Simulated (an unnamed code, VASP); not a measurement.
# Cross-check of Ru (Ru strained to the junction's net) between VASP and the unnamed code

One calculation is typed for both programs; each brings its own data sets. How far apart do they land? The structure shown is the end of the unnamed-code relaxation below.

Method: plane waves, with VASP 6.6.1 beside it; PBE, in the unnamed code.

## Step 1: Set-up

It takes space group P6_3/mmc (No. 194, hexagonal). Conventional cell: a = 2.701 Å, b = 2.701 Å, c = 4.314 Å, α = 90.00°, β = 90.00°, γ = 120.00°. Ru has 12 Ru at 2.66 to 2.70 Å nearest.

Structure file:

```cif
data_structure
_symmetry_space_group_name_H-M 'P 1'
_symmetry_Int_Tables_number 1
_cell_length_a 2.7010
_cell_length_b 2.7010
_cell_length_c 4.3143
_cell_angle_alpha 90.000
_cell_angle_beta 90.000
_cell_angle_gamma 120.000
_cell_volume 27.26
loop_
_atom_site_label
_atom_site_type_symbol
_atom_site_fract_x
_atom_site_fract_y
_atom_site_fract_z
_atom_site_occupancy
Ru1 Ru 0.00000 0.00000 0.00000 1
Ru2 Ru 0.33333 0.66667 0.50000 1
```

## Step 2: unnamed code: relaxation, PBE

The unnamed code runs on its default PAW (the set named soft_2) files.

This run makes the geometry at which the two programs are then compared.

Contents of input.yaml:

```yaml
crystal:
  lattice:
    - [2.701, 0.0, 0.0]
    - [-1.3505, 2.3391346156, 0.0]
    - [0.0, 0.0, 4.3109768382]
  atoms:
    - { symbol: Ru, position: [0.0, 0.0, 0.0] }
    - { symbol: Ru, position: [0.3333333333, 0.6666666667, 0.5] }
kpoints:
  mp_grid: { grid: [18, 18, 7] }
scf:
  occupations: { method: fermi_dirac, width: 0.1 }
  max_iter: 150
hamiltonian:
  xc: pbe
relax:
  f_tol: 0.01
  max_steps: 40
  cell: { fix: [a, b, angles] }
```

Launch:

```console
dft run input.yaml --threads 4 --pin off --max-ram 10240MiB --backend cpu --events-out ev --progress --plain --runs-dir out
```

Numbers of over 12 decimals in the logs are rounded to 6 here.

What it wrote:

```text
Engine: dft, aarch64-unknown-linux-gnu
Pseudopotentials: kind: paw
Pseudopotential: Ru, paw, valence charge 16, recommended cutoff 420 eV (normal), Ru.paw
Functional definition: PBE
  parameter kappa = 0.804
  parameter beta = 0.066725
  exchange = pbe_x(kappa = kappa, mu = beta*pi^2/3)
  correlation = pbe_c(beta = beta)
Crystal: 2 atoms, lattice volume = 27.237 Å³
Basis set: ecut = 420 eV, 537 PW (Γ), exchange–correlation on 40×40×60 points (8 copies of the dense FFT grid, shifted against one another)
Bands: 20, of which v1, the nominal top of the filled ones, is band 16 counted from 1 (15 counted from 0)
Symmetry: 24 space group operations
Space group: P63/mmc (ITA 194), of the structure as read, at distance tolerance 3.0e-5 Å
k-points: 148 of 2268
Non-local potential: Ru, projectors of the file, l = 0: 3, l = 1: 2, l = 2: 2, l = 3: 1
PAW form: soft (Blöchl's): semilocal exchange-correlation on the pseudo side does not see the compensation charge
PAW one-centre angular grid: Ru, 590 points (default); XC on 64 Gauss nodes
Initial density: superposition of atomic densities (neutral atoms: chi_scale 0, normalization atom), corrected by the library's trained network
Initial wavefunctions: pseudopotential atomic-orbital guess
Functional: x = pbe(κ = 0.804, μ = 0.219515), c = pbe(β = 0.066725)
SCF iter   1: F=—  HF=-11757.393558 eV  |F-HF|=—  |Δ(HF+E_count)|=         —  Δρ=6.47e-3  dr2=2.21e-3  ethr=1.77e-3  ⟨swp⟩=5.0  Hψ=11451  notcnv=0
preconditioner: auto → none  [metal: Δε(μ)=0.018 eV  Ē_g=5.810 eV  σ=0.100 eV  W_gap=0.05  n_scr=8 (ndim 8)  ℏωp=28.5 eV  f_vac=0.000  D(μ)=1.70/eV (n_scr^D=22)  sad-step TF]
SCF iter   2: F=—  HF=-11757.396066 eV  |F-HF|=—  |Δ(HF+E_count)|=   2.51e-3  Δρ=3.80e-3  dr2=7.98e-4  ethr=6.90e-6  ⟨swp⟩=2.0  Hψ=6453  notcnv=0
SCF iter   3: F=—  HF=-11757.397144 eV  |F-HF|=—  |Δ(HF+E_count)|=   1.08e-3  Δρ=2.57e-4  dr2=3.07e-6  ethr=2.49e-6  ⟨swp⟩=2.1  Hψ=4045  notcnv=0
SCF iter   4: F=—  HF=-11757.397182 eV  |F-HF|=—  |Δ(HF+E_count)|=   3.85e-5  Δρ=1.03e-4  dr2=5.47e-7  ethr=9.58e-9  ⟨swp⟩=2.0  Hψ=5369  notcnv=0
SCF iter   5: F=—  HF=-11757.397183 eV  |F-HF|=—  |Δ(HF+E_count)|=   8.03e-7  Δρ=2.71e-5  dr2=1.43e-7  ethr=1.71e-9  ⟨swp⟩=2.0  Hψ=5343  notcnv=0
SCF iter   6: F=-11757.397183 eV  HF=-11757.397183 eV  |F-HF|=8.84e-10  |Δ(HF+E_count)|=   4.74e-8  Δρ=3.10e-6  dr2=1.92e-9  ethr=3.13e-10  ⟨swp⟩=4.0  Hψ=9577  notcnv=0
SCF 1 converged in 6 iterations: F = -11757.397183 eV  dr2 = 1.92e-9
  greatest PAW one-centre occupation: 0.998 electrons in one spin orbital (limit 2), on the Ru atom at site 1 (counted from 0), in its partial waves of l = 0
relax step   1: F+E_penalty+E_count = -11757.39718304 eV  Δ(F+E_penalty+E_count) = +0.000e0 eV  max|allowed force component| = 5.551e-17 eV/Å  Δτ_max = 0.0000 Å  P = +3.562 GPa  Ω = 27.237 Å³  fix = [a, b, alpha, beta, gamma]  reactions: a +5.098, b +5.098 GPa  (6 SCF iters, dr2 threshold 1.00e-7 eV, accepted)
[...]
relax step   2: F+E_penalty+E_count = -11757.39717749 eV  Δ(F+E_penalty+E_count) = +5.549e-6 eV  max|allowed force component| = 4.626e-17 eV/Å  Δτ_max = 0.0000 Å  P = +3.108 GPa  Ω = 27.274 Å³  energy of the carried Pulay correction = -1.753e-5 eV  fix = [a, b, alpha, beta, gamma]  reactions: a +4.854, b +4.854 GPa  (6 SCF iters, dr2 threshold 2.00e-7 eV, accepted)
[...]
relax step   3: F+E_penalty+E_count = -11757.39720493 eV  Δ(F+E_penalty+E_count) = -2.744e-5 eV  max|allowed force component| = 3.701e-17 eV/Å  Δτ_max = 0.0000 Å  P = +3.307 GPa  Ω = 27.258 Å³  energy of the carried Pulay correction = -9.818e-6 eV  fix = [a, b, alpha, beta, gamma]  reactions: a +4.961, b +4.961 GPa  (6 SCF iters, dr2 threshold 2.00e-7 eV, accepted)
[...]
relax step   4: F+E_penalty+E_count = -11757.39721724 eV  Δ(F+E_penalty+E_count) = -1.231e-5 eV  max|allowed force component| = 2.776e-17 eV/Å  Δτ_max = 0.0000 Å  P = +3.306 GPa  Ω = 27.258 Å³  fix = [a, b, alpha, beta, gamma]  reactions: a +4.961, b +4.961 GPa  stress off target by 2.74e-3 GPa on what of the cell is left free  SCF on the basis re-selected at this cell (its energy is not comparable with the rows above)  (8 SCF iters)
basis re-selected at this cell: Δ(F+E_penalty+E_count) = -1.231e-5 eV, ΔP = -0.001 GPa vs the last step (what re-selecting the basis moved, of the pressure what is left beyond the Pulay correction that the steps carried, after the strain that the cell walked since its last selection, with what the two solves' SCF thresholds leave and, on support functions, any second-order correction that the steps lacked; it is no m [...]
SCF converged after 8 iterations
Free energy (F): -11757.397217 eV
Harris-Foulkes:  -11757.397217 eV  (|F-HF|=0.00e0)
Internal energy: -11757.341117 eV  (E = F + TS)
E sigma→0 (E₀):  -11757.369167 eV
Entropy (-TS):   -0.056100 eV (-28.050 meV/atom)
Fermi energy:    23.424811 eV
--- Per-component energies (eV) ---
  E_band       = -109.133106
  E_kinetic    = 1028.532698
  E_local      = -2522.849210  (includes V_loc(G=0)·N_el)
  E_nonlocal   = 685.906121
  E_hartree    = 810.595002
  E_xc         = -381.313525
  E_vxc        = -478.754111  (∫ρ·V_xc dr)
  E_paw        = -6921.358956  (= ΣΔE_a)
  E_vpaw       = -443.158217  (= ΣTr[D̂ρ^β])
  E_aug_tail   = -0.000391  (compensation charges beyond the density's cutoff)
  E_ewald      = -4456.852855
  E_smearing   = -0.056100  (= −TS)
  E_closure    = 0.000000  (closes the sum)
  Σ components = -11757.397217   (vs F -11757.397217, Δ=0.00e0)
--- Forces (eV/Å), atoms counted from 1 ---
  atom   1  Ru    -0.00000000     0.00000000    -0.00000000
  atom   2  Ru     0.00000000    -0.00000000     0.00000000
  max |Σ_I F_I| component: 9.25e-18 eV/Å
--- Stress (GPa, compression-positive) ---
        4.960741      -0.000000       0.000000
       -0.000000       4.960741      -0.000000
        0.000000      -0.000000      -0.002737
  P = ⅓ Tr σ = 3.3062 GPa (33.062 kbar)
--- Band table (eV; the first three rows and the last of 148) ---
  k-point 0: bands = [... 12 lower, 20.9197, 21.4961, 21.4961, 22.1029, 22.1029, 24.5932, 24.5939, 24.5939]
  k-point 1: bands = [... 12 lower, 20.8144, 21.3737, 21.3737, 22.3830, 22.3830, 23.8772, 24.5959, 24.5959]
  k-point 2: bands = [... 12 lower, 20.6067, 21.0918, 21.0918, 22.3950, 22.9885, 22.9885, 24.5093, 24.5093]
  k-point 147: bands = [... 12 lower, 20.7005, 20.7005, 22.1106, 22.4568, 24.6462, 24.6462, 31.7696, 31.7696]
--- Relaxed structure (3 steps of the walk, 3 accepted, 1 SCFs on fresh bases) ---
  F+E_penalty+E_count = -11757.39721724 eV   max|allowed force component| = 2.776e-17 eV/Å   (the final SCF, on the basis selected at the relaxed cell)
  cell:  # Å, volume = 27.2576 Å³
    - [2.701000, 0, 0]
    - [-1.350500, 2.339135, 0]
    - [0, 0, 4.314274]
  atoms:
    - { symbol: Ru, position: [9.251858539620032e-18, -5.0885221963063393e-17, 0] }
    - { symbol: Ru, position: [0.333333, 0.666667, 0.5] }
```

Run time: 6.5 s. Hardware: 4 threads of Arm Neoverse N1, shared host; peak memory 0.37 GiB.

Reading the cycles: dr2 is the Hartree energy of the density residual (eV), the measure of convergence; HF is the Harris–Foulkes estimate of the energy, which meets the free energy F at convergence.

## Step 3: VASP: single point, PBE

The same cell, functional, mesh and smearing now go to VASP, with its own data sets.

Lines of VASP's logs that name or quote its potential files are left out.

Contents of INCAR:

```
SYSTEM = Ru
PREC = Accurate
ENCUT = 500
EDIFF = 1E-06
NELM = 120
ISMEAR = -1
SIGMA = 0.1
LREAL = .FALSE.
ALGO = Normal
GGA = PE
NBANDS = 20
LASPH = .TRUE.
LORBIT = 11
LWAVE = .FALSE.
LCHARG = .FALSE.
ISIF = 2
GGA_COMPAT = .FALSE.
```

Contents of POSCAR:

```
Ru
1.0
    2.7010000000      0.0000000000      0.0000000000
   -1.3505000000      2.3391346156      0.0000000000
    0.0000000000      0.0000000000      4.3142737910
Ru
2
Direct
    0.0000000000      0.0000000000      0.0000000000
    0.3333333333      0.6666666667      0.5000000000
```

Contents of KPOINTS:

```
Automatic mesh
0
Gamma
18 18 7
0 0 0
```

The projector-augmented-wave data sets are Ru_pv (PBE family, release 64).

Launch:

```console
mpirun -np 1 vasp_std
```

What it wrote:

```text
[banner, memory and clock lines left out]
running    1 mpi-ranks, on    1 nodes
 distrk:  each k-point on    1 cores,    1 groups
 distr:  one band on    1 cores,    1 groups

 POSCAR found type information on POSCAR Ru
 POSCAR found :  1 types and       2 ions
 LDA part: xc-table for (Slater+PW92), standard interpolation
 POSCAR, INCAR and KPOINTS ok, starting setup
 FFT: planning ... GRIDC
 FFT: planning ... GRID_SOFT
 FFT: planning ... GRID
 WAVECAR not read
 entering main loop
       N       E                     dE             d eps       ncg     rms          rms(c)
DAV:   1     0.281711836233E+03    0.28171E+03   -0.16657E+04  5920   0.148E+03
DAV:   2    -0.138365154009E+02   -0.29555E+03   -0.28743E+03  6084   0.452E+02
DAV:   3    -0.197857597650E+02   -0.59492E+01   -0.58992E+01  6796   0.716E+01
DAV:   4    -0.198356603443E+02   -0.49901E-01   -0.49845E-01  7452   0.630E+00
DAV:   5    -0.198366043968E+02   -0.94405E-03   -0.94350E-03  6804   0.722E-01    0.176E+01
DAV:   6    -0.185733862667E+02    0.12632E+01   -0.29341E+00  6704   0.173E+01    0.472E+00
DAV:   7    -0.184952318549E+02    0.78154E-01   -0.40603E-01  6852   0.501E+00    0.108E+00
DAV:   8    -0.184890127694E+02    0.62191E-02   -0.24777E-02  6600   0.109E+00    0.280E-01
DAV:   9    -0.184886484049E+02    0.36436E-03   -0.15121E-03  6792   0.424E-01    0.340E-02
DAV:  10    -0.184886491861E+02   -0.78116E-06   -0.13774E-04  6644   0.121E-01    0.312E-02
DAV:  11    -0.184886440201E+02    0.51660E-05   -0.18712E-05  6788   0.412E-02    0.136E-03
DAV:  12    -0.184886438453E+02    0.17480E-06   -0.14375E-07  4064   0.388E-03
   1 F= -.18488644E+02 E0= -.18460568E+02  d E =-.561524E-01
```

Hardware: 1 MPI rank of Intel Xeon Platinum 8175M at 2.50GHz (Skylake/Cascade Lake), shared host.

OUTCAR, selected parts (step 3):

```text
ion  position               nearest neighbor table
   1  0.000  0.000  0.000-   2 2.66   2 2.66   2 2.66   2 2.66   2 2.66   2 2.66
   2  0.333  0.667  0.500-   1 2.66   1 2.66   1 2.66   1 2.66   1 2.66   1 2.66

  LATTYP: Found a hexagonal cell.
 ALAT       =     2.7010000000
 C/A-ratio  =     1.5972875939

 Subroutine GETGRP returns: Found 24 space group operations
 (whereof 12 operations were pure point group operations)

The static configuration has the point symmetry D_3h.
 The point group associated with its full space group is D_6h.

 Found    148 irreducible k-points:

   k-points           NKPTS =    148   k-points in BZ     NKDIM =    148   number of bands    NBANDS=     20

   dimension x,y,z NGX =    20 NGY =   20 NGZ =   32
   dimension x,y,z NGXF=    40 NGYF=   40 NGZF=   64

   ENCUT  =  500.0 eV  36.75 Ry    6.06 a.u.   4.92  4.92  7.87*2*pi/ulx,y,z

   NELECT =      28.0000    total number of electrons

 k-points in reciprocal lattice and weights: Automatic mesh
   0.00000000  0.00000000  0.00000000       0.000
   0.05555556 -0.00000000  0.00000000       0.003
   0.11111111 -0.00000000  0.00000000       0.003
   0.16666667 -0.00000000  0.00000000       0.003
   0.22222222 -0.00000000  0.00000000       0.003
   0.27777778 -0.00000000  0.00000000       0.003
   0.33333333 -0.00000000  0.00000000       0.003
   0.38888889  0.00000000  0.00000000       0.003
   0.44444444 -0.00000000  0.00000000       0.003
[...]
0.33333333  0.27777778  0.42857143       0.011
   0.33333333  0.33333333  0.42857143       0.002

 average (electrostatic) potential at core
       1 -67.2732       2 -67.2732

 E-fermi :  12.7819

 k-point     1 :       0.0000    0.0000    0.0000
  band No.  band energies     occupation
    ...
     11      10.2799      2.00000
     12      10.8562      2.00000
     13      10.8562      2.00000
     14      11.4618      2.00000
     15      11.4618      2.00000
     16      13.9488      0.00002
     17      13.9488      0.00002
     18      13.9534      0.00002
     19      22.9007      0.00000
     20      23.2065      0.00000

 k-point     2 :       0.0556   -0.0000    0.0000
  band No.  band energies     occupation
    ...
     12      10.8035      2.00000
     13      10.9426      2.00000
     14      11.3468      2.00000
     15      11.3905      2.00000
     16      12.8465      0.68758
     17      13.9919      0.00001
     18      15.2087      0.00000
     19      22.8839      0.00000
     20      23.2031      0.00000

 k-point     3 :       0.1111   -0.0000    0.0000
  band No.  band energies     occupation
    ...
     12      10.8490      2.00000
     13      10.9127      2.00000
     14      11.1969      2.00000
     15      11.2002      2.00000
     16      12.0564      1.99859
     17      14.1009      0.00000
     18      16.5535      0.00000
     19      22.8306      0.00000
     20      23.2021      0.00000

  Total        0.8313454      0.8313454     -0.0095326      0.0000000      0.0000000      0.0000000
  in kB       48.8657537     48.8657537     -0.5603197      0.0000000      0.0000000      0.0000000
  external PRESSURE =      32.3903959 kB  Pullay stress =       0.0000000 kB

  energy-cutoff  :      500.00
  volume of cell :       27.26
      direct lattice vectors                 reciprocal lattice vectors
     2.701000000  0.000000000  0.000000000     0.370233247  0.213754265  0.000000000
    -1.350500000  2.339134616  0.000000000     0.000000000  0.427508530  0.000000000
     0.000000000  0.000000000  4.314273791     0.000000000  0.000000000  0.231788720

 POSITION                                       TOTAL-FORCE (eV/Angst)
 -----------------------------------------------------------------------------------
      0.00000      0.00000      0.00000         0.000000      0.000000      0.000000
     -0.00000      1.55942      2.15714        -0.000000      0.000000      0.000000
 -----------------------------------------------------------------------------------
    total drift:                                0.000000     -0.000000     -0.000000

  FREE ENERGIE OF THE ION-ELECTRON SYSTEM (eV)
  ---------------------------------------------------
  free  energy   TOTEN  =       -18.4886438453 eV

  energy  without entropy=      -18.4324914821  energy(sigma->0) =      -18.46056766

 total charge
# of ion       s       p       d       tot
------------------------------------------
    1        0.404   6.310   5.947  12.661
    2        0.404   6.310   5.947  12.661
--------------------------------------------------
tot          0.809  12.620  11.894  25.323

[... 3 further parts left out ...]
```

The run ends at a pressure of 3.24 GPa.

## Step 4: Differences

Known differences besides the potentials themselves: the data sets hold 32 valence electrons in the unnamed code (on its default PAW (the set named soft_2) files) and 28 in VASP; the cutoff is 420 eV in the unnamed code and 500 eV in VASP; the unnamed code's pressure holds a Pulay correction, VASP's none. Total energies have different zeros and are not compared.

Compared:

| quantity | unnamed code | VASP | difference |
| --- | --- | --- | --- |
| pressure (GPa) | 3.31 | 3.24 | +0.07 |

## Step 5: Summary of results

* difference in pressure (single point, PBE): 0.067 GPa

In words: The difference in pressure is 0.067 GPa (single point, PBE), within the 1 GPa picked in this series as the mark of a large difference. The data sets hold unlike numbers of valence electrons (32 in the unnamed code and 28 in VASP), so part of the differences may come from the potentials. Such differences can come from data sets, numerical settings and the points named under the comparisons, not from the functional's error against experiment.

[Lines on the potential files, build, host, timing and source positions are cut from VASP's logs without a mark.]

[Logs are printed without paths, hosts, clocks, repeated set-up lines and the standing remarks that a program may print on its own settings, such as how far it seeks lower states.]

[Hosts, paths, dates, database ids (printed as entryN), source tags and the programs' standing remarks are cut or masked in the printed files.]

[VASP runs that did not converge can be left out without a line of their own.]
